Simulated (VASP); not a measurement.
# Tl (a cell with a defect) in VASP: notebook, part 2 of 2

VASP 6.6.1. Earlier steps stand in the parts before.

## 3. Single point, PBE

Contents of INCAR:

```
SYSTEM = Tl
PREC     = Accurate       ! precision mode
ENCUT    = 520            ! plane-wave cutoff, eV
EDIFF    = 1E-7           ! SCF threshold, eV
ISMEAR   = -1             ! smearing method
SIGMA    = 0.05           ! smearing width, eV
LREAL    = .False.        ! projectors in reciprocal space
LASPH    = .True.         ! aspherical terms in the spheres
NELM     = 60             ! most SCF steps
ALGO     = Normal         ! electronic algorithm
ISIF     = 2              ! what is computed and relaxed
LWAVE    = .False.        ! write WAVECAR
LCHARG   = .True.         ! write CHGCAR
GGA      = PE             ! functional
LELF     = .True.         ! ELF
LVHAR    = .True.       
NBANDS   = 96             ! bands
```

Contents of KPOINTS:

```
regular mesh
0
Gamma
  2 1 2
  0 0 0
```

Contents of POSCAR:

```
Tl
1.0
    6.9200000000      0.0000000000      0.0000000000
   -5.1900000000      8.9893440000      0.0000000000
    0.0000000000      0.0000000000      5.5325400000
Tl
13
Direct
    0.1066970229     -0.0407816188     -0.1668130732
    0.2846949264      0.2925797478      0.6222819898
   -0.0201291301      0.3412151098      0.0769809165
    0.1235062842      0.5183359320      0.5219844773
    0.0072238990      0.6272426553     -0.0374692275
    0.1467999520      0.8378141942      0.3808738843
    0.5294154762      0.0203574365      0.0155443973
    0.6202545131      0.1922275975      0.5236835161
    0.4646192238      0.3294344949      0.1129499290
    0.6783308123      0.5937474414      0.4835392062
    0.4962328673      0.7012970023      0.0439219599
    0.5937812425      0.8535773022      0.5698106114
   -0.0186729686      0.0657000110      0.2450050067
```

Potentials or basis: VASP PAW PBE potentials, release 64 (Tl_d).

The run is started by

```console
> cat potpaw_PBE.64/Tl_d/POTCAR > POTCAR
> mpirun -np 1 vasp_std > vasp.out
```

OUTCAR:

```text
SYSTEM = Tl
   PREC = Accurate
   ENCUT = 520
   EDIFF = 1E-7
   ISMEAR = -1
   LREAL = .False.
   LASPH = .True.
   NELM = 60
   ISIF = 2
   GGA = PE

 ion  position               nearest neighbor table
   1  0.107  0.959  0.833-   7 2.85  13 2.85   6 2.88   5 3.24   2 3.25   6 3.35  12 3.47   8 3.58
                            13 3.68   9 3.71  11 3.88  10 3.96
   2  0.285  0.293  0.622-   9 2.93   9 3.03   8 3.03  10 3.04  13 3.06   4 3.11   1 3.25   3 3.48
                             3 3.86  13 4.11
   3  0.980  0.341  0.077-   4 2.93   5 2.95  13 3.01   7 3.25   8 3.29   9 3.42   4 3.46   2 3.48
                             9 3.51  11 3.66   8 3.76   2 3.86
[... 625 lines left out ...]
      direct lattice vectors                 reciprocal lattice vectors
     6.920000000  0.000000000  0.000000000     0.144508671  0.083432117  0.000000000
    -5.190000000  8.989344000  0.000000000     0.000000000  0.111242823  0.000000000
     0.000000000  0.000000000  5.532540000     0.000000000  0.000000000  0.180748806

 POSITION                                       TOTAL-FORCE (eV/Angst)
 -----------------------------------------------------------------------------------
     -4.24000      8.62274      4.60964        -0.788169     -0.236680     -0.341960
      0.45160      2.63010      3.44280        -0.723449     -0.191736      0.615301
      5.00980      3.06730      0.42590         0.192399     -0.448982     -0.530838
     -1.83550      4.65950      2.88790         0.149608      0.215295     -0.000306
     -3.20540      5.63850      5.32524        -0.997864      0.231812     -0.062460
     -3.33240      7.53140      2.10720         0.173742      0.371407     -0.505644
      3.55790      0.18300      0.08600         0.828870      0.352305      0.163304
      3.29450      1.72800      2.89730         0.390907     -0.189035      0.266541
      1.50540      2.96140      0.62490         0.149261      0.264062     -0.310758
      1.61250      5.33740      2.67520         0.322260     -0.068612      0.033059
     -0.20580      6.30420      0.24300         0.587452     -0.367007      0.258952
     -0.32110      7.67310      3.15250        -0.149783      0.377035     -0.129147
      6.44980      0.59060      1.35550        -0.135233     -0.309863      0.543955
 -----------------------------------------------------------------------------------
    total drift:                                0.000056      0.000106      0.000399

  FREE ENERGIE OF THE ION-ELECTRON SYSTEM (eV)
  ---------------------------------------------------
  free  energy   TOTEN  =       -26.0748040646 eV

  energy  without entropy=      -26.0550694744  energy(sigma->0) =      -26.06493677
```

OSZICAR:

```text
N       E                     dE             d eps       ncg     rms          rms(c)
DAV:   1     0.110022697386E+04    0.11002E+04   -0.91726E+04   768   0.169E+03
DAV:   2     0.173211423954E+02   -0.10829E+04   -0.10610E+04   800   0.393E+02
DAV:   3    -0.259071295634E+02   -0.43228E+02   -0.42201E+02   840   0.596E+01
DAV:   4    -0.266267798943E+02   -0.71965E+00   -0.71843E+00   824   0.643E+00
DAV:   5    -0.266363057529E+02   -0.95259E-02   -0.95256E-02   824   0.872E-01    0.134E+01
DAV:   6    -0.261701907807E+02    0.46611E+00   -0.87321E-01   832   0.414E+00    0.873E+00
DAV:   7    -0.260887829637E+02    0.81408E-01   -0.61868E-01   816   0.315E+00    0.155E+00
DAV:   8    -0.260746735080E+02    0.14109E-01   -0.10146E-01   816   0.138E+00    0.191E-01
DAV:   9    -0.260747348567E+02   -0.61349E-04   -0.23083E-03   832   0.213E-01    0.720E-02
DAV:  10    -0.260747960836E+02   -0.61227E-04   -0.20490E-04   816   0.712E-02    0.195E-02
DAV:  11    -0.260748020828E+02   -0.59991E-05   -0.24486E-05   824   0.301E-02    0.795E-03
DAV:  12    -0.260748031052E+02   -0.10224E-05   -0.47526E-06   832   0.984E-03    0.300E-03
DAV:  13    -0.260748041295E+02   -0.10243E-05   -0.10789E-06   824   0.423E-03    0.160E-03
DAV:  14    -0.260748039787E+02    0.15079E-06   -0.17679E-07   552   0.218E-03    0.431E-04
DAV:  15    -0.260748040646E+02   -0.85885E-07   -0.20357E-08   480   0.554E-04
   1 F= -.26074804E+02 E0= -.26064937E+02  d E =-.197346E-01
```

Run time: 6.6 min. Hardware: 1 thread of Intel Xeon 8259CL, shared host; peak memory 0.45 GiB.

What came out:

```yaml
Free_energy: -26.0748 eV
Pressure: 10.2 GPa
Largest_force: 1.026 eV/Å
Band_gap_on_the_k_mesh: zero (an odd number of electrons rules out a gap without spin polarisation)
```

Forces in eV/Å, atoms in the order of the input:
```
Tl  -0.788 -0.237 -0.342
Tl  -0.723 -0.192  0.615
Tl   0.192 -0.449 -0.531
Tl   0.150  0.215  0.000
Tl  -0.998  0.232 -0.062
Tl   0.174  0.371 -0.506
Tl   0.829  0.352  0.163
Tl   0.391 -0.189  0.267
Tl   0.149  0.264 -0.311
Tl   0.322 -0.069  0.033
Tl   0.587 -0.367  0.259
Tl  -0.150  0.377 -0.129
Tl  -0.135 -0.310  0.544
```

Stress tensor (GPa, compression positive):
```
 7.43 -5.22 -0.85
-5.22 11.40  1.15
-0.85  1.15 11.71
```

Caveat: the k points lie up to 0.63 Å⁻¹ apart, too coarse for converged energies and pressures of a metal; spin-orbit coupling is left out, which moves the levels of the heavy elements.

## 4. Single point, PBE

Contents of INCAR:

```
PREC = Accurate ; ENCUT = 520
EDIFF = 1E-7 ; ISMEAR = -1
SIGMA = 0.05 ; LREAL = False
LASPH = True ; NELM = 100
ALGO = Normal ; ISIF = 2
LWAVE = False ; LCHARG = False
GGA = PE ; NBANDS = 96
```

Contents of KPOINTS:

```
Automatic mesh
0
Gamma
  2 1 2
```

Contents of POSCAR:

```
Tl
1.0
    6.9200000000      0.0000000000      0.0000000000
   -5.1900000000      8.9893440000      0.0000000000
    0.0000000000      0.0000000000      5.5325400000
Tl
13
Direct
    0.0715052781     -0.0447752361     -0.1559139202
    0.2552210793      0.2691965064      0.6349886309
   -0.0262427380      0.3225819370      0.0164481414
    0.1218422708      0.5014158986      0.5192732452
    0.0152248812      0.6526505160     -0.0541884921
    0.1540832978      0.8480262853      0.3779457537
    0.5466481322      0.0333728468      0.0216537070
    0.6294778322      0.1757970326      0.5222556005
    0.5003969133      0.3637084085      0.1002613628
    0.6785576611      0.5888861301      0.4976556880
    0.5177649373      0.7007964096      0.0656298915
    0.5957820742      0.8624878523      0.5734798122
   -0.0475158416      0.0585915947      0.2727499485
```

The run is started by

```console
> cat potpaw_PBE.64/Tl_d/POTCAR > POTCAR
> mpirun -np 1 vasp_std > vasp.out
```

Wall time 6.3 min (1 thread of Intel Xeon 8259CL, shared host); peak memory 0.43 GiB.

It converged, with:

- Free energy: -26.0703 eV
- Pressure: 9.7 GPa
- Largest force: 1.212 eV/Å
- Band gap on the k mesh: zero (an odd number of electrons rules out a gap without spin polarisation)

Forces in eV/Å, atoms in the order of the input:
```
Tl  -0.079  0.099 -0.087
Tl   0.262  0.008 -0.129
Tl  -0.170  0.885  0.359
Tl  -0.165  0.503 -0.524
Tl  -0.006 -0.789 -0.072
Tl   0.056  0.173 -0.105
Tl  -0.423 -0.383 -0.262
Tl  -0.430  0.766  0.039
Tl   0.060 -0.476  0.275
Tl   0.389  0.051  0.420
Tl  -0.132 -0.100 -0.235
Tl  -0.386 -0.981  0.597
Tl   1.025  0.246 -0.277
```

Stress tensor (GPa, compression positive):
```
 6.67 -5.18 -0.68
-5.18 11.09  0.75
-0.68  0.75 11.44
```

Levels at points of the mesh, in eV from the Fermi level:
```csv
k point,band 81,band 82,band 83,band 84,band 85,band 86,band 87,band 88,band 89,band 90
"(0.00, 0.00, 0.00)",-1.31,-1.09,-0.97,-0.83,-0.68,-0.34,0.33,0.51,0.67,0.70
"(0.50, 0.00, 0.00)",-1.69,-1.39,-0.90,-0.50,-0.24,0.19,0.74,1.05,1.40,1.48
"(0.00, 0.00, 0.50)",-1.59,-1.26,-1.19,-0.31,-0.03,0.15,0.20,1.48,1.59,1.90
"(0.50, 0.00, 0.50)",-1.51,-0.31,0.05,0.36,0.69,0.98,1.05,1.20,1.32,1.99
```

Caveat: the k points lie up to 0.63 Å⁻¹ apart, too coarse for converged energies and pressures of a metal; spin-orbit coupling is left out, which moves the levels of the heavy elements.

## 5. Single point, PBE

Contents of INCAR:

```
SYSTEM = Tl
PREC     = Accurate       ! precision mode
ENCUT    = 520            ! plane-wave cutoff, eV
EDIFF    = 1E-7           ! SCF threshold, eV
ISMEAR   = -1             ! smearing method
SIGMA    = 0.05           ! smearing width, eV
LREAL    = .False.        ! projectors in reciprocal space
LASPH    = .True.         ! aspherical terms in the spheres
NELM     = 80             ! most SCF steps
ALGO     = Normal         ! electronic algorithm
ISIF     = 2              ! what is computed and relaxed
LWAVE    = .False.        ! write WAVECAR
LCHARG   = .True.         ! write CHGCAR
GGA      = PE             ! functional
LELF     = .True.         ! ELF
LVHAR    = .True.       
NBANDS   = 96             ! bands
```

Contents of KPOINTS:

```
Automatic mesh
0
Gamma
  2 1 2
  0 0 0
```

Contents of POSCAR:

```
Tl
1.0
    6.9200000000      0.0000000000      0.0000000000
   -5.1900000000      8.9893440000      0.0000000000
    0.0000000000      0.0000000000      5.5325400000
Tl
13
Direct
    0.0279433143     -0.0534744248     -0.1731754312
    0.2491324607      0.2645465565      0.6378806118
   -0.0100235546      0.3511824667     -0.0129416145
    0.1370588760      0.5161555726      0.4652293522
   -0.0163975451      0.6325489379     -0.0720826239
    0.1831147513      0.8694516530      0.3675888471
    0.5378304292      0.0335619596      0.0082059958
    0.6457859880      0.2014718760      0.5227978469
    0.5266052144      0.3696932724      0.1380740130
    0.7045793507      0.5851038741      0.5445419283
    0.5299516901      0.6871802881      0.0735466892
    0.5353642548      0.8266899120      0.6139856196
   -0.0381394127      0.0486464863      0.2785881349
```

The run is started by

```console
> cat potpaw_PBE.64/Tl_d/POTCAR > POTCAR
> mpirun -np 1 vasp_std > vasp.out
```

Wall time 6.1 min (1 thread of Intel Xeon 8259CL, shared host); peak memory 0.45 GiB.

It converged, with:

```
Free energy            : -26.1194 eV
Pressure               : 9.6 GPa
Largest force          : 1.445 eV/Å
Band gap on the k mesh : zero (an odd number of electrons rules out a gap without spin polarisation)
```

Forces in eV/Å, atoms in the order of the input:
```
Tl   0.350 -0.145 -0.365
Tl  -0.063  0.481  0.382
Tl   0.338 -0.685  0.311
Tl   0.018  0.015  0.188
Tl   0.528  0.704  1.146
Tl   0.032 -0.600 -0.177
Tl   0.112  0.390 -0.200
Tl   0.308 -0.016 -0.016
Tl  -0.499 -0.558 -0.448
Tl  -0.544  0.064 -0.833
Tl   0.125 -0.154  0.329
Tl   0.097  0.214 -0.615
Tl  -0.803  0.290  0.298
```

Stress tensor (GPa, compression positive):
```
 6.42 -5.23 -0.08
-5.23  9.89  0.59
-0.08  0.59 12.43
```

Levels at points of the mesh, in eV from the Fermi level:
| k point | band 81 | band 82 | band 83 | band 84 | band 85 | band 86 | band 87 | band 88 | band 89 | band 90 |
| --- | --- | --- | --- | --- | --- | --- | --- | --- | --- | --- |
| (0.00, 0.00, 0.00) | -1.23 | -1.16 | -0.92 | -0.82 | -0.63 | -0.34 | 0.17 | 0.44 | 0.68 | 0.93 |
| (0.50, 0.00, 0.00) | -1.85 | -1.36 | -1.01 | -0.58 | -0.38 | 0.45 | 0.67 | 1.04 | 1.22 | 1.70 |
| (0.00, 0.00, 0.50) | -1.56 | -1.32 | -1.23 | -0.12 | -0.01 | 0.08 | 0.14 | 1.56 | 1.63 | 1.84 |
| (0.50, 0.00, 0.50) | -1.61 | -0.37 | 0.05 | 0.46 | 0.61 | 0.87 | 1.06 | 1.15 | 1.29 | 1.84 |

Caveat: the k points lie up to 0.63 Å⁻¹ apart, too coarse for converged energies and pressures of a metal; spin-orbit coupling is left out, which moves the levels of the heavy elements.

## 6. Overview

| cell | gap on the mesh (eV) | pressure (GPa) | largest force (eV/Å) |
| --- | --- | --- | --- |
| as given, atomic positions A | none | 8.9 | 0.08 |
| as given, atomic positions B | none | 10.2 | 1.03 |
| as given, atomic positions C | none | 9.7 | 1.21 |
| as given, atomic positions D | none | 9.6 | 1.44 |

Alike in all rows: task single point; level PBE; potentials or basis VASP PAW PBE potentials, release 64 (Tl_d); no spin polarisation; k mesh 2 × 1 × 2; cutoff (eV) 520; smearing fermi-dirac 0.05 eV.

Caveats: all runs use coarse meshes; spin-orbit coupling is left out, which moves the levels of the heavy elements.

Total energies depend on the potentials used, so only differences within one code and one set of settings carry meaning.
